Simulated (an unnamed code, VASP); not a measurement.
# NiS2 in two plane-wave programs, part 2 of 2

Wanted: the spread between two codes on one cell, functional and k mesh. Of the first pair: The structure shown is the start of the unnamed-code relaxation below; VASP solves that cell, so the two are compared at the walk's first step.

VASP 6.6.1 and the unnamed code.

So far: Starting point; the unnamed code: relaxation, PBE; VASP: single point, PBE, start cell, pair 1.

### Step 3. VASP: single point, PBE, start cell, pair 1 (continued)

Level of this step: PBE, no spin polarisation; plane waves and PAW (Ni, S) (VASP).

Numbers of over 12 decimals in the logs are rounded to 6 here.

From OUTCAR (step 3):

```text
ion  position               nearest neighbor table
   1  0.333  0.667  0.333-   3 2.30   2 2.30   3 2.30   2 2.30   3 2.30   2 2.30
   2  0.667  0.333  0.369-   3 2.12   1 2.30   1 2.30   1 2.30
   3  0.667  0.333  0.298-   2 2.12   1 2.30   1 2.30   1 2.30

  LATTYP: Found a hexagonal cell.
 ALAT       =     3.5346250000
 C/A-ratio  =     8.4874633094

 Subroutine GETGRP returns: Found 12 space group operations
 (whereof  6 operations were pure point group operations)

The static configuration has the point symmetry C_3v.
 The point group associated with its full space group is D_3h.

 Found     37 irreducible k-points:

   k-points           NKPTS =     37   k-points in BZ     NKDIM =     37   number of bands    NBANDS=     17

   dimension x,y,z NGX =    28 NGY =   28 NGZ =  224
   dimension x,y,z NGXF=    56 NGYF=   56 NGZF=  448

   ENCUT  =  520.0 eV  38.22 Ry    6.18 a.u.   6.57  6.57 55.78*2*pi/ulx,y,z

   NELECT =      22.0000    total number of electrons

 k-points in reciprocal lattice and weights: Automatic mesh
   0.00000000  0.00000000  0.00000000       0.003
   0.05555556 -0.00000000  0.00000000       0.019
   0.11111111 -0.00000000  0.00000000       0.019
   0.16666667  0.00000000  0.00000000       0.019
   0.22222222  0.00000000  0.00000000       0.019
   0.27777778  0.00000000  0.00000000       0.019
   0.33333333 -0.00000000  0.00000000       0.019
   0.38888889  0.00000000  0.00000000       0.019
   0.44444444  0.00000000  0.00000000       0.019
[...]
0.33333333  0.27777778  0.00000000       0.037
   0.33333333  0.33333333  0.00000000       0.006

 dipolmoment           0.000000      0.000000      0.000002 electrons x Angstroem

 average (electrostatic) potential at core
       1 -94.0484       2 -95.5151       3 -95.5151

 E-fermi :  -2.0996

 k-point     1 :       0.0000    0.0000    0.0000
  band No.  band energies     occupation
    ...
      6      -5.4921      2.00000
      7      -5.4921      2.00000
      8      -3.9007      2.00000
      9      -2.1129      1.11187
     10      -2.1129      1.11184
     11      -1.9823      0.17216
     12      -1.9823      0.17212
     13      -1.8880     -0.06036
     14       0.0271     -0.00000
     15       1.2725     -0.00000
    ...

 k-point     2 :       0.0556   -0.0000    0.0000
  band No.  band energies     occupation
    ...
      7      -5.5156      2.00000
      8      -3.9179      2.00000
      9      -2.2596      1.98003
     10      -2.1758      1.59559
     11      -2.1331      1.27857
     12      -1.9640      0.09598
     13      -1.8087     -0.05921
     14       0.2393     -0.00000
     15       1.3169     -0.00000
     16       1.6573     -0.00000
    ...

 k-point     3 :       0.1111   -0.0000    0.0000
  band No.  band energies     occupation
    ...
      7      -5.5858      2.00000
      8      -3.9719      2.00000
      9      -2.5767      2.00380
     10      -2.4400      2.03692
     11      -2.3476      2.07085
     12      -1.9134     -0.03283
     13      -1.6732     -0.01019
     14       0.7237     -0.00000
     15       1.4485     -0.00000
     16       1.8073     -0.00000
    ...

  Total       -0.0115259     -0.0115259     -0.3397121     -0.0000000      0.0000000      0.0000000
  in kB       -0.0568914     -0.0568914     -1.6768068     -0.0000000      0.0000000      0.0000000
  external PRESSURE =      -0.5968632 kB  Pullay stress =       0.0000000 kB

  energy-cutoff  :      520.00
  volume of cell :      324.59
      direct lattice vectors                 reciprocal lattice vectors
     3.534625000  0.000000000  0.000000000     0.282915444  0.163341264  0.000000000
    -1.767312000  3.061075000  0.000000000     0.000000000  0.326682620  0.000000000
     0.000000000  0.000000000 30.000000000     0.000000000  0.000000000  0.033333333

 POSITION                                       TOTAL-FORCE (eV/Angst)
 -----------------------------------------------------------------------------------
      0.00000      2.04072     10.00000         0.000000     -0.000000     -0.000000
      1.76731      1.02036     11.06209         0.000000      0.000000     -0.151097
      1.76731      1.02036      8.93791        -0.000000      0.000000      0.151097
 -----------------------------------------------------------------------------------
    total drift:                                0.000643      0.000317     -0.000168

  FREE ENERGIE OF THE ION-ELECTRON SYSTEM (eV)
  ---------------------------------------------------
  free  energy   TOTEN  =       -13.9175784644 eV

  energy  without entropy=      -13.9264744122  energy(sigma->0) =      -13.92054378

 vacuum level on the upper side and lower side of the slab         1.645         1.645

 total charge
# of ion       s       p       d       tot
------------------------------------------
    1        0.405   0.540   8.455   9.400
    2        1.364   2.253   0.000   3.617
    3        1.364   2.253   0.000   3.617
--------------------------------------------------
tot          3.133   5.045   8.455  16.634

[... 3 further parts left out ...]
```

The run ends at a pressure of -0.06 GPa, with forces up to 0.15 eV/Å.

### Step 4. Side by side

Known differences besides the potentials themselves: the unnamed code cuts the interaction across the vacuum, VASP repeats the sheet with a dipole correction (LDIPOL); the data sets hold 30 valence electrons in the unnamed code (on its PAW soft_1 files) and 22 in VASP; the cutoff is 420 eV in the unnamed code and 520 eV in VASP. Total energies have different zeros and are not compared.

Forces (eV/Å; atoms numbered as in POSCAR):

```
atom       unnamed x, y, z          VASP x, y, z
 Ni1   0.000, 0.000, 0.000   0.000, 0.000, 0.000
  S2  0.000, 0.000, -0.016  0.000, 0.000, -0.151
  S3   0.000, 0.000, 0.016   0.000, 0.000, 0.151
```

The forces differ by 64 meV/Å r.m.s., where the r.m.s. force is 0.007 eV/Å in the unnamed code and 0.071 eV/Å in VASP: the atoms lie near their places of rest in the unnamed code, so a percentage would say little (all taken over all components). Where the cell holds vacuum, a pressure given here is an average over it and none of the material.

### Step 5. The unnamed code: relaxation, PBE

This run makes the geometry at which the two programs are then compared.

The structure compared here is the end of the unnamed-code relaxation.

This is the run of step 2 again, met here at its other cell.

### Step 6. VASP: single point, PBE, relaxed cell, pair 2

The same cell, functional, mesh and smearing now go to VASP, with its own data sets.

The input, INCAR:

```
SYSTEM = NiS2
PREC = Accurate
ENCUT = 520
EDIFF = 1E-06
NELM = 120
ISMEAR = 1
SIGMA = 0.2
LREAL = .FALSE.
ALGO = Normal
GGA = PE
NBANDS = 17
LASPH = .TRUE.
LORBIT = 11
LWAVE = .FALSE.
LCHARG = .FALSE.
ISIF = 2
LDIPOL = .TRUE.
IDIPOL = 3
DIPOL = 0.5 0.5 0.333
LVHAR = .TRUE.
GGA_COMPAT = .FALSE.
NELMDL = -8
```

The input, POSCAR:

```
NiS2
1.0
    3.5343673184      0.0000000000      0.0000000000
   -1.7671836592      3.0608518841      0.0000000000
    0.0000000000      0.0000000000     30.0000000000
Ni S
1 2
Direct
    0.3333333333      0.6666666667      0.3333333333
    0.6666666667      0.3333333333      0.3687150661
    0.6666666667      0.3333333333      0.2979516006
```

The input, KPOINTS:

```
Automatic mesh
0
Gamma
18 18 1
0 0 0
```

The projector-augmented-wave data sets are Ni and S (PBE family, release 64).

On the command line:

```console
> mpirun -np 1 vasp_std
```

What it wrote:

```text
[... set-up lines as in an earlier step ...]
 entering main loop
       N       E                     dE             d eps       ncg     rms          rms(c)
DAV:   1     0.159648649750E+03    0.15965E+03   -0.72078E+03  1258   0.922E+02
DAV:   2     0.930382497374E+01   -0.15034E+03   -0.14349E+03  1639   0.213E+02
DAV:   3    -0.143618939778E+02   -0.23666E+02   -0.23111E+02  1635   0.883E+01
DAV:   4    -0.151424921456E+02   -0.78060E+00   -0.77576E+00  1719   0.196E+01
[...]
DAV:  28    -0.139177608587E+02   -0.15999E-05   -0.65865E-08  1491   0.176E-03    0.387E-04
DAV:  29    -0.139177637461E+02   -0.28874E-05   -0.11363E-07  1377   0.162E-03    0.463E-04
DAV:  30    -0.139177644642E+02   -0.71817E-06   -0.20520E-08  1495   0.117E-03
   1 F= -.13917764E+02 E0= -.13920734E+02  d E =0.890729E-02
```

Parts of OUTCAR (step 6):

```text
  Total        0.0053988      0.0053988     -0.3070246     -0.0000000      0.0000000      0.0000000
  in kB        0.0266521      0.0266521     -1.5156834     -0.0000000      0.0000000      0.0000000
  external PRESSURE =      -0.4874597 kB  Pullay stress =       0.0000000 kB

 POSITION                                       TOTAL-FORCE (eV/Angst)
 -----------------------------------------------------------------------------------
     -0.00000      2.04057     10.00000         0.000000      0.000000      0.000000
      1.76718      1.02028     11.06145        -0.000000     -0.000000     -0.135909
      1.76718      1.02028      8.93855        -0.000000     -0.000000      0.135909
 -----------------------------------------------------------------------------------
    total drift:                               -0.000001      0.000000     -0.000174

  FREE ENERGIE OF THE ION-ELECTRON SYSTEM (eV)
  ---------------------------------------------------
  free  energy   TOTEN  =       -13.9177644642 eV

  energy  without entropy=      -13.9266717539  energy(sigma->0) =      -13.92073356

[... 1 part as in an earlier step ...]

[... 2 further parts left out ...]
[key lines of the parts left out:]
E-fermi :  -2.0967
```

The run ends at a pressure of -0.05 GPa, with forces up to 0.14 eV/Å.

### Step 7. Side by side

What differs besides the data sets and the points named for the pairs above, as far as they apply: the data sets hold 30 valence electrons in the unnamed code (on its PAW soft_1 files) and 22 in VASP. Total energies have different zeros and are not compared.

Forces (eV/Å; atoms numbered as in POSCAR):

```
atom      unnamed x, y, z          VASP x, y, z
 Ni1  0.000, 0.000, 0.000   0.000, 0.000, 0.000
  S2  0.000, 0.000, 0.000  0.000, 0.000, -0.136
  S3  0.000, 0.000, 0.000   0.000, 0.000, 0.136
```

The forces differ by 64 meV/Å r.m.s., where the r.m.s. force is 0.000 eV/Å in the unnamed code and 0.064 eV/Å in VASP: the atoms lie near their places of rest in the unnamed code, so a percentage would say little (all taken over all components). Where the cell holds vacuum, a pressure given here is an average over it and none of the material.

### Step 8. Results

| Property | Result |
| --- | --- |
| r.m.s. force difference (single point, PBE, start cell, pair 1) | 64 meV/Å |
| r.m.s. force difference (single point, PBE, relaxed cell, pair 2) | 64 meV/Å |

The r.m.s. force difference is 64 meV/Å (single point, PBE, relaxed cell, pair 2), beyond the 12 meV/Å picked in this series as the mark of a large difference. The data sets hold unlike numbers of valence electrons (30 in the unnamed code and 22 in VASP), so part of the differences may come from the potentials. What causes the difference of the single point, PBE, start cell, pair 1 pair stays open here. What causes the difference of the single point, PBE, relaxed cell, pair 2 pair stays open here. Such differences can come from data sets, numerical settings and the points named under the comparisons, not from the functional's error against experiment.

[Lines on the potential files, build, host, timing and source positions are cut from VASP's logs without a mark.]

[Logs are printed without paths, hosts, clocks, repeated set-up lines and the standing remarks that a program may print on its own settings, such as how far it seeks lower states.]

[Hosts, paths, dates, database ids (printed as entryN), source tags and the programs' standing remarks are cut or masked in the printed files.]

[VASP runs that did not converge can be left out without a line of their own.]
